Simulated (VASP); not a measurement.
Input for VASP

INCAR:
```
ALGO = Normal
EDIFF = 1E-6
EDIFFG = -0.01
ENCUT = 500
GGA = PE
IBRION = 2
ISIF = 3
ISMEAR = 1
LASPH = .TRUE.
LCHARG = .FALSE.
LMAXMIX = 6
LREAL = .FALSE.
LWAVE = .FALSE.
NELM = 100
NSW = 60
PREC = Accurate
SIGMA = 0.1
SYSTEM = WN
```

File POSCAR:
```
WN
1
   -0.0000000000     2.1776638915     2.1776638915
    2.1776638915    -0.0000000000     2.1776638915
    2.1776638915     2.1776638915    -0.0000000000
N W
1 1
Direct
  0.5000000000   0.5000000000   0.5000000000
  0.0000000000   0.0000000000   0.0000000000
```

### KPOINTS
```
Automatic mesh
0
Gamma
13 13 13
0 0 0
```

POTCAR, in this order: N W_sv (PBE.64 set). Program: vasp_std.

Problem. Write an equivalent input for the unnamed code.

Solution. One equivalent input (not run):
Unnamed-code input:
```yaml
crystal:
  lattice:
    - [0.0000000, 2.1776639, 2.1776639]
    - [2.1776639, 0.0000000, 2.1776639]
    - [2.1776639, 2.1776639, 0.0000000]
  atoms:
    - { symbol: N, position: [0.5000000, 0.5000000, 0.5000000] }
    - { symbol: W, position: [0.0000000, 0.0000000, 0.0000000] }
kpoints:
  mp_grid: { grid: [13, 13, 13] }
hamiltonian:
  xc: pbe
  pseudopotentials: { kind: paw }
scf:
  occupations: { method: methfessel_paxton, width: 0.1 }
  max_iter: 100
relax:
  max_steps: 60
  f_tol: 0.01
  cell: {}
output: { forces: true, stress: true, eigenvalues: true }
```
Limits of the translation: each code has its own PAW files, so the cut-off isn't converted (ENCUT is set for VASP's; basis.ecutwfc is left out, and the unnamed code then takes the one that its files recommend); the unnamed code stops its SCF on the density residual and VASP on the energy change (EDIFF).

The structure comes from a measured WN entry (Fm-3m) of the Crystallography Open Database, whose conditions weren't checked. This run relaxes it. Symmetry was kept, so distortions that lower it aren't found. The start is the result of an earlier pass.
